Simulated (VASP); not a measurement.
# SiAuO2 in VASP: a series of runs

The runs below take SiAuO2 through single point, with PBEsol.

Program: VASP 6.6.1. These are calculated values, not measurements. Logs are shortened: lines on timing, memory, paths and dates and some standing lists are left out, and cuts for length are marked.

## Step 1: Starting point

The cell holds a slab with vacuum, 16 atoms: a = 2.893 Å, b = 12.415 Å, c = 14.225 Å, α = 90.00°, β = 90.00°, γ = 90.65°.

The cell was built by a generator and needn't be a form met in nature.

## Step 2: Single point, PBEsol

INCAR

```
  ALGO = Fast
  EDIFF = 1E-7
  ENCUT = 520
  GGA = PS
  ISIF = 2
  ISMEAR = -1
  LASPH = T
  LCHARG = F
  LREAL = Auto
  LWAVE = F
  NBANDS = 68
  NELM = 100
  PREC = Accurate
  SIGMA = 0.05
```

KPOINTS

```
k-points
0
Gamma
  5 2 1
```

POSCAR

```
SiAuO2
1.0
   -2.8925760000      0.0000000000      0.0000000000
    0.1404000000     12.4145530000      0.0000000000
    0.0000000000      0.0000000000    -14.2246410000
O Si Au
8 4 4
Direct
    0.8128450707      0.9353428996      0.9710264744
    0.2592272116      0.9251738665      0.7984766716
    0.6934194673      0.4274965035      0.8422024148
    0.3008982636      0.4315462667      0.6753041430
    0.8252184856      0.5784984767      0.9707939905
    0.2818182356      0.5807882088      0.7960293690
    0.7267605912      0.0774946146      0.8572482075
    0.3778051958      0.0710273660      0.6769721640
    0.3526848613      0.9831963342      0.9068472097
    0.7335093611      0.9834300115      0.7351540190
    0.2256450051      0.5018328086      0.9183248280
    0.7459023326      0.5012833728      0.7264741514
    0.7616989947      0.7476227295      0.9664734597
    0.2348090514      0.7648078831      0.7854047072
    0.7097894087      0.2587878114      0.8545595632
    0.2861305576      0.2425525913      0.6789178722
```

Potentials or basis: VASP PAW PBE potentials, release 64 (O, Si, Au).

Run with:

```sh
$ cat potpaw_PBE.64/O/POTCAR potpaw_PBE.64/Si/POTCAR potpaw_PBE.64/Au/POTCAR > POTCAR
$ mpirun -np 1 vasp_std > vasp.out
```

OUTCAR:

```text
EDIFF = 1E-7
   ENCUT = 520
   GGA = PS
   ISIF = 2
   ISMEAR = -1
   LASPH = T
   LREAL = Auto
   NELM = 100
   PREC = Accurate

 ion  position               nearest neighbor table
   1  0.813  0.935  0.971-   9 1.73   9 1.90  13 2.33
   2  0.259  0.925  0.798-   9 1.72  10 1.79  10 1.92  14 2.00
   3  0.693  0.427  0.842-  12 1.89  11 1.97  11 2.09  15 2.10
   4  0.301  0.432  0.675-  12 1.71  12 1.97  16 2.35
   5  0.825  0.578  0.971-  11 1.68  11 2.11  13 2.11
   6  0.282  0.581  0.796-  12 1.95  11 2.00  12 2.08  14 2.30
   7  0.727  0.077  0.857-   9 1.74  10 2.09  15 2.25   9 2.28
   8  0.378  0.071  0.677-  10 1.72  16 2.15  10 2.30
   9  0.353  0.983  0.907-   2 1.72   1 1.73   7 1.74   1 1.90   7 2.28  10 2.68  10 3.03  14 3.23
                            13 3.28
  10  0.734  0.983  0.735-   8 1.72   2 1.79   2 1.92   7 2.09   8 2.30   9 2.68   9 3.03  14 3.14
                            14 3.17
  11  0.226  0.502  0.918-   5 1.68   3 1.97   6 2.00   3 2.09   5 2.11  12 3.06  12 3.12
  12  0.746  0.501  0.726-   4 1.71   3 1.89   6 1.95   4 1.97   6 2.08  11 3.06  11 3.12
  13  0.762  0.748  0.966-   5 2.11   1 2.33  14 2.92  14 3.00   9 3.28
  14  0.235  0.765  0.785-   2 2.00   6 2.30  13 2.92  13 3.00  10 3.14  10 3.17   9 3.23
  15  0.710  0.259  0.855-   3 2.10   7 2.25  16 2.79  16 3.01
  16  0.286  0.243  0.679-   8 2.15   4 2.35  15 2.79  15 3.01

  LATTYP: Found a simple monoclinic cell.
 ALAT       =     2.8925760000
 B/A-ratio  =     4.9176377734
 C/A-ratio  =     4.2921419828
 COS(beta)  =    -0.0113085845

  Lattice vectors:

 A1 = (  -2.8925760000,   0.0000000000,   0.0000000000)
 A2 = (   0.0000000000,   0.0000000000,  14.2246410000)
 A3 = (   0.1404000000,  12.4145530000,   0.0000000000)

Analysis of symmetry for initial positions (statically):
=====================================================================
 Subroutine PRICEL returns:
 Original cell was already a primitive cell.

 Routine SETGRP: Setting up the symmetry group for a
 simple monoclinic supercell.

 Subroutine GETGRP returns: Found  1 space group operations
 (whereof  1 operations were pure point group operations)
 out of a pool of  4 trial point group operations.

The static configuration has the point symmetry C_1 .

Analysis of symmetry for dynamics (positions and initial velocities):
=====================================================================
 Subroutine PRICEL returns:
 Original cell was already a primitive cell.

 Routine SETGRP: Setting up the symmetry group for a
 simple monoclinic supercell.

 Subroutine GETGRP returns: Found  1 space group operations
 (whereof  1 operations were pure point group operations)
 out of a pool of  4 trial point group operations.

The dynamic configuration has the point symmetry C_1 .

 Subroutine INISYM returns: Found  1 space group operations
 (whereof  1 operations are pure point group operations),
 and found     1 'primitive' translations

----------------------------------------------------------------------------------------

                                     Primitive cell

  volume of cell :     510.8074

  direct lattice vectors                    reciprocal lattice vectors
    -2.892576000  0.000000000  0.000000000    -0.345712610  0.003909770  0.000000000
     0.140400000 12.414553000  0.000000000     0.000000000  0.080550625  0.000000000
     0.000000000  0.000000000-14.224641000     0.000000000  0.000000000 -0.070300544

  length of vectors
     2.892576000 12.415346888 14.224641000     0.345734718  0.080550625  0.070300544

  position of ions in fractional coordinates (direct lattice)
     0.812845071  0.935342900  0.971026474
     0.259227212  0.925173867  0.798476672
     0.693419467  0.427496504  0.842202415
     0.300898264  0.431546267  0.675304143
     0.825218486  0.578498477  0.970793990
     0.281818236  0.580788209  0.796029369
[... 8 lines left out ...]
     0.709789409  0.258787811  0.854559563
     0.286130558  0.242552591  0.678917872

  ion indices of the primitive-cell ions
   primitive index   ion index
                 1           1
                 2           2
                 3           3
                 4           4
                 5           5
                 6           6
[... 8 lines left out ...]
                15          15
                16          16

----------------------------------------------------------------------------------------

 KPOINTS: k-points

Automatic generation of k-mesh.
 Grid dimensions read from file:
 generate k-points for:    5    2    1

 Generating k-lattice:

  Cartesian coordinates                     Fractional coordinates (reciprocal lattice)
    -0.069142522  0.000781954  0.000000000     0.200000000 -0.000000000  0.000000000
     0.000000000  0.040275312  0.000000000     0.000000000  0.500000000  0.000000000
     0.000000000  0.000000000 -0.070300544     0.000000000  0.000000000  1.000000000

  Length of vectors
     0.069146944  0.040275312  0.070300544

  Shift w.r.t. Gamma in fractional coordinates (k-lattice)
     0.000000000  0.000000000  0.000000000

 Subroutine IBZKPT returns following result:
 ===========================================

 Found      6 irreducible k-points:

 Following reciprocal coordinates:
            Coordinates               Weight
  0.000000  0.000000  0.000000      1.000000
  0.200000  0.000000  0.000000      2.000000
  0.400000  0.000000  0.000000      2.000000
  0.000000  0.500000  0.000000      1.000000
  0.200000  0.500000  0.000000      2.000000
  0.400000  0.500000  0.000000      2.000000
   k-points           NKPTS =      6   k-points in BZ     NKDIM =      6   number of bands    NBANDS=     68
   number of dos      NEDOS =    301   number of ions     NIONS =     16
   total plane-waves  NPLWV = 248832
   dimension x,y,z NGX =    24 NGY =   96 NGZ =  108
   dimension x,y,z NGXF=    48 NGYF=  192 NGZF=  216
   ions per type =               8   4   4
   NGX,Y,Z   is equivalent  to a cutoff of  13.79, 12.85, 12.62 a.u.
   NGXF,Y,Z  is equivalent  to a cutoff of  27.59, 25.71, 25.24 a.u.
 SYSTEM =  unknown system
   PREC   = accura    normal or accurate (medium, high low for compatibility)
   ISTART =      0    job   : 0-new  1-cont  2-samecut
   ICHARG =      2    charge: 1-file 2-atom 10-const
   ISPIN  =      1    spin polarized calculation?
   LNONCOLLINEAR =      F non collinear calculations
   LSORBIT =      F    spin-orbit coupling
   LASPH  =      T    aspherical Exc in radial PAW
   ENCUT  =  520.0 eV  38.22 Ry    6.18 a.u.   5.38 23.08 26.45*2*pi/ulx,y,z
   NELM   =    100;   NELMIN=  2; NELMDL= -5     # of ELM steps
   EDIFF  = 0.1E-06   stopping-criterion for ELM
   LREAL  =      T    real-space projection
   EDIFFG = 0.1E-05   stopping-criterion for IOM
   NSW    =      0    number of steps for IOM
   IBRION =     -1    ionic relax: 0-MD 1-quasi-New 2-CG
   NFREE  =      0    steps in history (QN), initial steepest desc. (CG)
   ISIF   =      2    stress and relaxation
   ISYM   =      2    0-nonsym 1-usesym 2-fastsym
   POTIM  = 0.5000    time-step for ionic-motion
   TEBEG  =    0.0;   TEEND  =   0.0 temperature during run
   PSTRESS=    0.0 pullay stress
   NELECT =     108.0000    total number of electrons
   NUPDOWN=      -1.0000    fix difference up-down
   EMIN   =  10.00;   EMAX   =-10.00  energy-range for DOS
   EFERMI =   0.00;   METHOD = LEGACY
   ISMEAR =    -1;   SIGMA  =   0.05  broadening in eV -4-tet -1-fermi 0-gaus
   EFERMI_NEDOS =   21; number of points for ismear=-14 and -15
   IALGO  =     68    algorithm
   IMIX   =      4    mixing-type and parameters
     AMIX     =   0.40;   BMIX     =  1.00
     AMIX_MAG =   1.60;   BMIX_MAG =  1.00
  volume/ion in A,a.u.               =      31.93       215.44
  Fermi-wavevector in a.u.,A,eV,Ry     =   0.975282  1.843016 12.941530  0.951176
  Thomas-Fermi vector in A             =   2.105809
   LORBIT       =      0    0 simple, 1 ext, 2 COOP (PROOUT), +10 PAW based schemes
   GGA     = PS    functional components
   LHFCALC =     F    Hartree Fock is set to
   AEXX    =    0.0000 exact exchange contribution
   IVDW    =     0    specifies the selected vdW correction
   LEPSILON=     F    determine dielectric tensor
   LRPA    =     F    only Hartree local field effects (RPA)
 non-spin polarized calculation
 RMM-DIIS sequential band-by-band and
  energy-cutoff  :      520.00
  volume of cell :      510.81
 maximum number of plane-waves:     13813
 NGX is ok and might be reduce to    24
   NGX = 11   NGY = 47   NGZ = 53

 number of electron     107.9999998 magnetization

 Free energy of the ion-electron system (eV)
  ---------------------------------------------------
  ext. energy  EPLUGINS =         0.00000000
  ---------------------------------------------------
  free energy    TOTEN  =       -93.93627429 eV

  energy without entropy =      -93.87686537  energy(sigma->0) =      -93.90656983

 E-fermi :   0.1589     XC(G=0):  -5.3892

 val. band max:        0.0206551918   @ k =   0.2000   0.5000   0.0000
 cond. band min:       0.1641332848   @ k =   0.4000   0.5000   0.0000
 fundamental gap:      0.1434780929
 Fermi energy:         0.1589180455

 k-point     1 :       0.0000    0.0000    0.0000
  band No.  band energies     occupation
      1     -24.4516      2.00000
      2     -22.1884      2.00000
      3     -21.7287      2.00000
      4     -20.6315      2.00000
      5     -20.5901      2.00000
      6     -20.1467      2.00000
[... 58 lines left out ...]
     65       3.8361      0.00000
     66       4.0033      0.00000

 k-point     2 :       0.2000    0.0000    0.0000
  band No.  band energies     occupation
      1     -24.1856      2.00000
      2     -21.8604      2.00000
      3     -21.5708      2.00000
      4     -20.4742      2.00000
      5     -20.4079      2.00000
      6     -20.0382      2.00000
[... 265 lines left out ...]
     65       4.6226      0.00000
     66       4.9305      0.00000

 k-point     6 :       0.4000    0.5000    0.0000
  band No.  band energies     occupation
      1     -23.6751      2.00000
      2     -21.3509      2.00000
      3     -21.1162      2.00000
      4     -20.2490      2.00000
      5     -20.1940      2.00000
      6     -19.8702      2.00000
[... 58 lines left out ...]
     65       5.0877      0.00000
     66       5.2276      0.00000
 [bands above 66 left out]

------------------------ aborting loop because EDIFF is reached ----------------------------------------

  FORCE on cell =-STRESS in cart. coord.  units (eV):
  Direction    XX          YY          ZZ          XY          YZ          ZX
  --------------------------------------------------------------------------------------
  -------------------------------------------------------------------------------------
  Total      -16.3916636     -2.5263967     -2.8469342      1.1885104     -0.2493687      2.6752356
  in kB      -51.4134129     -7.9241913     -8.9295760      3.7278326     -0.7821595      8.3910333
  external PRESSURE =     -22.7557267 kB  Pullay stress =       0.0000000 kB

 VOLUME and BASIS-vectors are now :
 -----------------------------------------------------------------------------
  energy-cutoff  :      520.00
  volume of cell :      510.81
      direct lattice vectors                 reciprocal lattice vectors
    -2.892576000  0.000000000  0.000000000    -0.345712610  0.003909770  0.000000000
     0.140400000 12.414553000  0.000000000     0.000000000  0.080550625  0.000000000
     0.000000000  0.000000000-14.224641000     0.000000000  0.000000000 -0.070300544

 POSITION                                       TOTAL-FORCE (eV/Angst)
 -----------------------------------------------------------------------------------
     -2.21989     11.61186    -13.81250        -0.704071      0.230653      1.142557
     -0.61994     11.48562    -11.35804        -0.074600      1.408174     -1.626431
     -1.94575      5.30718    -11.98003        -1.025760      0.888190     -0.404038
     -0.80978      5.35745     -9.60596         1.329544      0.507830     -0.275630
     -2.30579      7.18180    -13.80920         1.129946     -1.115401      0.524782
     -0.73364      7.21023    -11.32323         0.541976     -0.179508      0.164638
[... 8 lines left out ...]
     -2.01679      3.21274    -12.15580        -0.187290     -0.824806      0.160259
     -0.79360      3.01118     -9.65736        -0.127164      0.185551      0.063049
 -----------------------------------------------------------------------------------
    total drift:                               -0.001231      0.006085     -0.003159

  FREE ENERGIE OF THE ION-ELECTRON SYSTEM (eV)
  ---------------------------------------------------
  free  energy   TOTEN  =       -93.9362742883 eV

  energy  without entropy=      -93.8768653650  energy(sigma->0) =      -93.90656983
```

Run time: 3.5 min. Hardware: 1 thread of Intel Xeon 6975P-C (Granite Rapids), shared host; peak memory 0.59 GiB.

Results:

```yaml
Free_energy: -93.9363 eV
Largest_force: 4.925 eV/Å
Band_gap_on_the_k_mesh: none (metal or under the smearing width)
```

Forces on the atoms (eV/Å):
```
O   -0.704  0.231  1.143
O   -0.075  1.408 -1.626
O   -1.026  0.888 -0.404
O    1.330  0.508 -0.276
O    1.130 -1.115  0.525
O    0.542 -0.180  0.165
O   -0.272 -0.565  0.265
O    0.490 -1.353 -1.079
Si   1.003  0.856 -2.680
Si  -0.273  3.447  3.508
Si  -1.123  0.708  1.228
Si  -0.558 -0.816 -1.235
Au  -0.076  0.379  0.048
Au  -0.072 -3.757  0.197
Au  -0.187 -0.825  0.160
Au  -0.127  0.186  0.063
```

Levels at points of the mesh, in eV from the Fermi level:
```
           k point  band 52  band 53  band 54  band 55  band 56  band 57
(0.00, 0.00, 0.00)    -2.14    -1.94    -1.41    -0.86     0.02     0.27
(0.00, 0.50, 0.00)    -2.17    -1.74    -1.55    -0.61    -0.34     0.57
```

Caveat: the k mesh is coarse (spacing up to 0.43 Å⁻¹), so the values aren't converged; the PAW data sets were made with another functional, which shifts forces and pressure a little.

[end of part 1 of 2]
